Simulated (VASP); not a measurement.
# ScPd (space group Pm-3m): computed properties

The numbers are results of PBE GGA with D3 dispersion (Becke-Johnson damping), VASP's PBE PAW potentials (set 64) (plane waves; VASP), not measurements.

* **space group**: Pm-3m (221)
* **cell**: a = b = c = 3.269 Å, α = β = γ = 90.00°
* **volume per atom**: 17.46 Å^3/atom
* **density**: 7.20 g/cm³

Space group Pm-3m (No. 221); a = 3.269 Å, b = 3.269 Å, c = 3.269 Å, α = 90.00°, β = 90.00°, γ = 90.00°

```tsv
atom	site	symmetry	x	y	z
Pd	1a	m-3m	0.0000	0.0000	0.0000
Sc	1b	m-3m	0.5000	0.5000	0.5000
```

The structure comes from a measured ScPd entry (Pm-3m) of the Crystallography Open Database, whose conditions weren't checked. It was relaxed first. Symmetry was kept, so distortions that lower it aren't found. The electron count is odd and the run is not spin-polarised, which forces a metal.
